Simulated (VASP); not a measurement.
# ZnBi2O6 (Fm-3m) in VASP: single point with PBE

Aim: the single point of ZnBi2O6 with PBE.

Everything below comes from runs of VASP 6.6.1. Logs are shortened: lines on timing, memory, paths and dates and some standing lists are left out, and cuts for length are marked.

## Step 1: The cell of the first run

It takes space group Fm-3m (No. 225, cubic). The conventional cell has a = 7.590 Å, b = 7.590 Å, c = 7.590 Å, α = 90.00°, β = 90.00°, γ = 90.00°. Zn (site symmetry m-3m) has 6 O at 1.89 Å within 2.5 Å. Bi (site symmetry -43m) has 12 O at 2.68 Å and 4 Zn at 3.29 Å within 3.5 Å. O (site symmetry 4mm) has 1 Zn at 1.89 Å within 2.5 Å.

## Step 2: Single point, PBE (atoms taken out)

INCAR

```
SYSTEM = ZnBi2O6
PREC     = Accurate       ! precision mode
ENCUT    = 520            ! plane-wave cutoff, eV
EDIFF    = 1E-7           ! SCF threshold, eV
ISMEAR   = 0              ! smearing method
SIGMA    = 0.1            ! smearing width, eV
LREAL    = .FALSE.        ! projectors in reciprocal space
LASPH    = .TRUE.         ! aspherical terms in the spheres
NELM     = 100            ! most SCF steps
ALGO     = Normal         ! electronic algorithm
ISIF     = 2              ! what is computed and relaxed
LWAVE    = .FALSE.        ! write WAVECAR
LCHARG   = .TRUE.         ! write CHGCAR
GGA      = PE             ! functional
LELF     = .TRUE.         ! ELF
LVHAR    = .TRUE.       
NBANDS   = 49             ! bands
```

KPOINTS

```
Automatic mesh
0
G
  8 8 8
  0 0 0
```

POSCAR

```
ZnBi2O6
1.0
    0.0000000000      3.7948167217      3.7948167217
    3.7948167217      0.0000000000      3.7948167217
    3.7948167217      3.7948167217      0.0000000000
Zn Bi O
1 2 6
Direct
    0.0000000000      0.0000000000      0.0000000000
    0.2500000000      0.2500000000      0.2500000000
    0.7500000000      0.7500000000      0.7500000000
    0.7514903132      0.2485096868      0.2485096868
    0.2485096868      0.7514903132      0.7514903132
    0.2485096868      0.7514903132      0.2485096868
    0.7514903132      0.2485096868      0.7514903132
    0.2485096868      0.2485096868      0.7514903132
    0.7514903132      0.7514903132      0.2485096868
```

Potentials or basis: VASP PAW PBE potentials, release 64 (Zn, Bi_d, O).

Command:

```console
$ cat potpaw_PBE.64/Zn/POTCAR potpaw_PBE.64/Bi_d/POTCAR potpaw_PBE.64/O/POTCAR > POTCAR
$ mpirun -np 1 vasp_std > vasp.out
```

OUTCAR:

```text
SYSTEM = ZnBi2O6
   PREC = Accurate
   ENCUT = 520
   EDIFF = 1E-7
   ISMEAR = 0
   LREAL = .FALSE.
   LASPH = .TRUE.
   NELM = 100
   ISIF = 2
   GGA = PE

 ion  position               nearest neighbor table
   1  0.000  0.000  0.000-   4 1.89   5 1.89   6 1.89   7 1.89   8 1.89   9 1.89   3 3.29   3 3.29
                             2 3.29   3 3.29   3 3.29   2 3.29   2 3.29   2 3.29
   2  0.250  0.250  0.250-   4 2.68   7 2.68   9 2.68   5 2.68   6 2.68   9 2.68   5 2.68   7 2.68
                             8 2.68   4 2.68   6 2.68   8 2.68   1 3.29   1 3.29   1 3.29   1 3.29
   3  0.750  0.750  0.750-   5 2.68   7 2.68   9 2.68   4 2.68   6 2.68   9 2.68   4 2.68   7 2.68
                             8 2.68   5 2.68   6 2.68   8 2.68   1 3.29   1 3.29   1 3.29   1 3.29
   4  0.751  0.249  0.249-   1 1.89   3 2.68   3 2.68   2 2.68   2 2.68
   5  0.249  0.751  0.751-   1 1.89   3 2.68   3 2.68   2 2.68   2 2.68
   6  0.249  0.751  0.249-   1 1.89   3 2.68   3 2.68   2 2.68   2 2.68
   7  0.751  0.249  0.751-   1 1.89   3 2.68   3 2.68   2 2.68   2 2.68
   8  0.249  0.249  0.751-   1 1.89   3 2.68   3 2.68   2 2.68   2 2.68
   9  0.751  0.751  0.249-   1 1.89   3 2.68   3 2.68   2 2.68   2 2.68

  LATTYP: Found a face centered cubic cell.
 ALAT       =     7.5896334434

  Lattice vectors:

 A1 = (   0.0000000000,   3.7948167217,   3.7948167217)
 A2 = (   3.7948167217,   0.0000000000,   3.7948167217)
 A3 = (   3.7948167217,   3.7948167217,   0.0000000000)

Analysis of symmetry for initial positions (statically):
=====================================================================
 Subroutine PRICEL returns:
 Original cell was already a primitive cell.

 Routine SETGRP: Setting up the symmetry group for a
 face centered cubic supercell.

 Subroutine GETGRP returns: Found 48 space group operations
 (whereof 48 operations were pure point group operations)
 out of a pool of 48 trial point group operations.

The static configuration has the point symmetry O_h .

Analysis of symmetry for dynamics (positions and initial velocities):
=====================================================================
 Subroutine PRICEL returns:
 Original cell was already a primitive cell.

 Routine SETGRP: Setting up the symmetry group for a
 face centered cubic supercell.

 Subroutine GETGRP returns: Found 48 space group operations
 (whereof 48 operations were pure point group operations)
 out of a pool of 48 trial point group operations.

The dynamic configuration has the point symmetry O_h .

 Subroutine INISYM returns: Found 48 space group operations
 (whereof 48 operations are pure point group operations),
 and found     1 'primitive' translations

----------------------------------------------------------------------------------------

                                     Primitive cell

  volume of cell :     109.2955

  direct lattice vectors                    reciprocal lattice vectors
     0.000000000  3.794816722  3.794816722    -0.131758669  0.131758669  0.131758669
     3.794816722  0.000000000  3.794816722     0.131758669 -0.131758669  0.131758669
     3.794816722  3.794816722  0.000000000     0.131758669  0.131758669 -0.131758669

  length of vectors
     5.366681275  5.366681275  5.366681275     0.228212709  0.228212709  0.228212709

  position of ions in fractional coordinates (direct lattice)
     0.000000000  0.000000000  0.000000000
     0.250000000  0.250000000  0.250000000
     0.750000000  0.750000000  0.750000000
     0.751490313  0.248509687  0.248509687
     0.248509687  0.751490313  0.751490313
     0.248509687  0.751490313  0.248509687
     0.751490313  0.248509687  0.751490313
     0.248509687  0.248509687  0.751490313
     0.751490313  0.751490313  0.248509687

  ion indices of the primitive-cell ions
   primitive index   ion index
                 1           1
                 2           2
                 3           3
                 4           4
                 5           5
                 6           6
                 7           7
                 8           8
                 9           9

----------------------------------------------------------------------------------------

 KPOINTS: Automatic mesh

Automatic generation of k-mesh.
 Grid dimensions read from file:
 generate k-points for:    8    8    8

 Generating k-lattice:

  Cartesian coordinates                     Fractional coordinates (reciprocal lattice)
    -0.016469834  0.016469834  0.016469834     0.125000000  0.000000000  0.000000000
     0.016469834 -0.016469834  0.016469834     0.000000000  0.125000000  0.000000000
     0.016469834  0.016469834 -0.016469834     0.000000000  0.000000000  0.125000000

  Length of vectors
     0.028526589  0.028526589  0.028526589

  Shift w.r.t. Gamma in fractional coordinates (k-lattice)
     0.000000000  0.000000000  0.000000000

 Subroutine IBZKPT returns following result:
 ===========================================

 Found     29 irreducible k-points:

 Following reciprocal coordinates:
            Coordinates               Weight
  0.000000  0.000000  0.000000      1.000000
  0.125000  0.000000  0.000000      8.000000
  0.250000  0.000000  0.000000      8.000000
  0.375000  0.000000  0.000000      8.000000
  0.500000  0.000000  0.000000      4.000000
  0.125000  0.125000  0.000000      6.000000
[... 16 lines left out ...]
  0.500000  0.250000  0.125000     48.000000
 -0.375000  0.250000  0.125000     24.000000
 [... further k-points ...]
   k-points           NKPTS =     29   k-points in BZ     NKDIM =     29   number of bands    NBANDS=     49
   number of dos      NEDOS =    301   number of ions     NIONS =      9
   total plane-waves  NPLWV =  64000
   dimension x,y,z NGX =    40 NGY =   40 NGZ =   40
   dimension x,y,z NGXF=    80 NGYF=   80 NGZF=   80
   ions per type =               1   2   6
   NGX,Y,Z   is equivalent  to a cutoff of  12.39, 12.39, 12.39 a.u.
   NGXF,Y,Z  is equivalent  to a cutoff of  24.78, 24.78, 24.78 a.u.
 SYSTEM =  ZnBi2O6
   PREC   = accura    normal or accurate (medium, high low for compatibility)
   ISTART =      0    job   : 0-new  1-cont  2-samecut
   ICHARG =      2    charge: 1-file 2-atom 10-const
   ISPIN  =      1    spin polarized calculation?
   LNONCOLLINEAR =      F non collinear calculations
   LSORBIT =      F    spin-orbit coupling
   LASPH  =      T    aspherical Exc in radial PAW
   ENCUT  =  520.0 eV  38.22 Ry    6.18 a.u.   9.98  9.98  9.98*2*pi/ulx,y,z
   NELM   =    100;   NELMIN=  2; NELMDL= -5     # of ELM steps
   EDIFF  = 0.1E-06   stopping-criterion for ELM
   LREAL  =      F    real-space projection
   EDIFFG = 0.1E-05   stopping-criterion for IOM
   NSW    =      0    number of steps for IOM
   IBRION =     -1    ionic relax: 0-MD 1-quasi-New 2-CG
   NFREE  =      0    steps in history (QN), initial steepest desc. (CG)
   ISIF   =      2    stress and relaxation
   ISYM   =      2    0-nonsym 1-usesym 2-fastsym
   POTIM  = 0.5000    time-step for ionic-motion
   TEBEG  =    0.0;   TEEND  =   0.0 temperature during run
   PSTRESS=    0.0 pullay stress
   NELECT =      78.0000    total number of electrons
   NUPDOWN=      -1.0000    fix difference up-down
   EMIN   =  10.00;   EMAX   =-10.00  energy-range for DOS
   EFERMI =   0.00;   METHOD = LEGACY
   ISMEAR =     0;   SIGMA  =   0.10  broadening in eV -4-tet -1-fermi 0-gaus
   EFERMI_NEDOS =   21; number of points for ismear=-14 and -15
   IALGO  =     38    algorithm
   IMIX   =      4    mixing-type and parameters
     AMIX     =   0.40;   BMIX     =  1.00
     AMIX_MAG =   1.60;   BMIX_MAG =  1.00
  volume/ion in A,a.u.               =      12.14        81.95
  Fermi-wavevector in a.u.,A,eV,Ry     =   1.462982  2.764635 29.120760  2.140315
  Thomas-Fermi vector in A             =   2.579131
   LORBIT       =      0    0 simple, 1 ext, 2 COOP (PROOUT), +10 PAW based schemes
   GGA     = PE    functional components
   LHFCALC =     F    Hartree Fock is set to
   AEXX    =    0.0000 exact exchange contribution
   IVDW    =     0    specifies the selected vdW correction
   LEPSILON=     F    determine dielectric tensor
   LRPA    =     F    only Hartree local field effects (RPA)
 non-spin polarized calculation
 Gauss-broadening in eV      SIGMA  =   0.10
  energy-cutoff  :      520.00
  volume of cell :      109.30
 maximum number of plane-waves:      2964
   NGX = 19   NGY = 19   NGZ = 19

 number of electron      78.0000031 magnetization

 Free energy of the ion-electron system (eV)
  ---------------------------------------------------
  ext. energy  EPLUGINS =         0.00000000
  ---------------------------------------------------
  free energy    TOTEN  =       -41.47733746 eV

  energy without entropy =      -41.44324929  energy(sigma->0) =      -41.46029337

 E-fermi :   5.0581     XC(G=0): -11.5417

 val. band max:        5.0552933632   @ k =  -0.1250   0.1250   0.0000
 cond. band min:       5.0706589051   @ k =  -0.2500   0.5000   0.2500
 fundamental gap:      0.0153655419
 Fermi energy:         5.0581022644

 k-point     1 :       0.0000    0.0000    0.0000
  band No.  band energies     occupation
      1     -17.1459      2.00000
      2     -17.1459      2.00000
      3     -17.1313      2.00000
      4     -17.1313      2.00000
      5     -17.1313      2.00000
      6     -17.0433      2.00000
[... 41 lines left out ...]
     48      14.7426      0.00000
     49      15.0241      0.00000

 k-point     2 :       0.1250    0.0000    0.0000
  band No.  band energies     occupation
      1     -17.1410      2.00000
      2     -17.1410      2.00000
      3     -17.1274      2.00000
      4     -17.1265      2.00000
      5     -17.1265      2.00000
      6     -17.0452      2.00000
[... 41 lines left out ...]
     48      14.9570      0.00000
     49      15.4600      0.00000

 k-point     3 :       0.2500    0.0000    0.0000
  band No.  band energies     occupation
      1     -17.1275      2.00000
      2     -17.1275      2.00000
      3     -17.1162      2.00000
      4     -17.1135      2.00000
      5     -17.1135      2.00000
      6     -17.0517      2.00000
[... 1081 lines left out ...]
     48      16.1577      0.00000
     49      17.0399      0.00000

 k-point    24 :      -0.3750    0.2500    0.1250
  band No.  band energies     occupation
      1     -17.1043      2.00000
      2     -17.1017      2.00000
      3     -17.0968      2.00000
      4     -17.0906      2.00000
      5     -17.0742      2.00000
      6     -17.0724      2.00000
[... 41 lines left out ...]
     48      16.3448      0.00000
     49      17.8426      0.00000

 [... further k-points ...]
[... 5 lines left out ...]
  --------------------------------------------------------------------------------------
  -------------------------------------------------------------------------------------
  Total        0.6056571      0.6056571      0.6056571     -0.0000000      0.0000000     -0.0000000
  in kB        8.8784061      8.8784061      8.8784061     -0.0000000      0.0000000     -0.0000000
  external PRESSURE =       8.8784061 kB  Pullay stress =       0.0000000 kB

 VOLUME and BASIS-vectors are now :
 -----------------------------------------------------------------------------
  energy-cutoff  :      520.00
  volume of cell :      109.30
      direct lattice vectors                 reciprocal lattice vectors
     0.000000000  3.794816722  3.794816722    -0.131758669  0.131758669  0.131758669
     3.794816722  0.000000000  3.794816722     0.131758669 -0.131758669  0.131758669
     3.794816722  3.794816722  0.000000000     0.131758669  0.131758669 -0.131758669

 POSITION                                       TOTAL-FORCE (eV/Angst)
 -----------------------------------------------------------------------------------
      0.00000      0.00000      0.00000         0.000000     -0.000000      0.000000
      1.89741      1.89741      1.89741        -0.000000     -0.000000     -0.000000
      5.69223      5.69223      5.69223         0.000000     -0.000000      0.000000
      1.88610      3.79482      3.79482         0.183908     -0.000000      0.000000
      5.70354      3.79482      3.79482        -0.183908     -0.000000      0.000000
      3.79482      1.88610      3.79482         0.000000      0.183908      0.000000
      3.79482      5.70354      3.79482         0.000000     -0.183908      0.000000
      3.79482      3.79482      1.88610         0.000000     -0.000000      0.183908
      3.79482      3.79482      5.70354         0.000000     -0.000000     -0.183908
 -----------------------------------------------------------------------------------
    total drift:                               -0.000000     -0.000000      0.000000

  FREE ENERGIE OF THE ION-ELECTRON SYSTEM (eV)
  ---------------------------------------------------
  free  energy   TOTEN  =       -41.4773374595 eV

  energy  without entropy=      -41.4432492881  energy(sigma->0) =      -41.46029337
```

Wall time 3.3 min (1 thread of Intel Xeon Platinum 8259CL at 2.50GHz (Skylake/Cascade Lake), shared host); peak memory 0.31 GiB.

What came out:

```yaml
Free_energy: -41.4773 eV
Pressure: 0.9 GPa
Largest_force: 0.184 eV/Å
Band_gap_on_the_k_mesh: zero (bands 39 and 40 overlap by 0.26 eV)
```

Forces in eV/Å, atoms in the order of the input:
```
Zn   0.000  0.000  0.000
Bi   0.000  0.000  0.000
Bi   0.000  0.000  0.000
O    0.184  0.000  0.000
O   -0.184  0.000  0.000
O    0.000  0.184  0.000
O    0.000 -0.184  0.000
O    0.000  0.000  0.184
O    0.000  0.000 -0.184
```

Levels at points of the mesh, in eV from the Fermi level:
```
           k point  band 37  band 38  band 39  band 40  band 41  band 42
(0.00, 0.00, 0.00)     0.10     0.10     0.10     0.82     0.82     6.37
(0.50, 0.00, 0.00)    -0.45    -0.35    -0.35     0.54     0.54     3.05
(0.50, 0.50, 0.00)    -0.45    -0.45    -0.05     0.14     0.80     2.10
```

Caveat: the cell differs from its parent crystal (atoms taken out); spin-orbit coupling is left out, which moves the levels of the heavy elements.
